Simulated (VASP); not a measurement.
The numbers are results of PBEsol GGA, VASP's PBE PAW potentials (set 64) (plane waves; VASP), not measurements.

VASP input:

**INCAR**
```
ALGO = Normal
EDIFF = 1E-6
EDIFFG = -0.02
ENCUT = 500
GGA = PS
IBRION = 2
ISIF = 3
ISMEAR = 0
LASPH = T
LCHARG = F
LMAXMIX = 4
LREAL = F
LWAVE = F
NELM = 100
NSW = 40
PREC = Accurate
PSTRESS = 300
SIGMA = 0.05
SYSTEM = CdSe
```

POSCAR:
```
CdSe
1.0
  3.9253402780  -0.0000000004   0.0000000000
 -1.9626701394   3.3994381481   0.0000000000
  0.0000000000   0.0000000000   6.7475490339
Cd Se
2 2
Cartesian
 -0.0000019629   2.2662932317   0.0492045270
  1.9626721015   1.1331449160   3.4229790439
 -0.0000019629   2.2662932317   2.4811263607
  1.9626721015   1.1331449160   5.8549008777
```

**KPOINTS**
```
Automatic mesh
0
Gamma
7 7 4
0 0 0
```

POTCAR, in this order: Cd Se (PBE.64 set). Program: vasp_std.

Energy and stress use the plane-wave basis of the starting cell.

Estimate the energy per atom (σ→0), volume per atom.

energy per atom (σ→0): -2.490 eV/atom
volume per atom: 20.57 Å³/atom

OSZICAR:
```
...
       N       E                     dE             d eps       ncg     rms          rms(c)
DAV:   1    -0.996048480231E+01   -0.21493E-01   -0.16582E-02  1122   0.145E+00    0.180E-01
DAV:   2    -0.995991897383E+01    0.56583E-03   -0.17113E-03  1152   0.601E-01    0.765E-02
DAV:   3    -0.995986149764E+01    0.57476E-04   -0.15482E-04  1182   0.116E-01    0.659E-02
DAV:   4    -0.995984613001E+01    0.15368E-04   -0.30003E-05  1140   0.448E-02    0.884E-03
DAV:   5    -0.995984447261E+01    0.16574E-05   -0.10095E-05  1104   0.473E-02    0.634E-03
DAV:   6    -0.995984423029E+01    0.24231E-06   -0.12208E-06   564   0.995E-03
  23 F= 0.54463469E+01 E0= 0.54464796E+01  d E =-.233253E-03
```

The structure was generated: CdSe was put into the wurtzite type (P6_3mc), its usual phase at ambient pressure. This run relaxes it under an external pressure of 30 GPa, where real CdSe has already turned into denser phases related to rocksalt, so the compressed wurtzite cell is hypothetical. Symmetry was kept, so distortions that lower it aren't found.
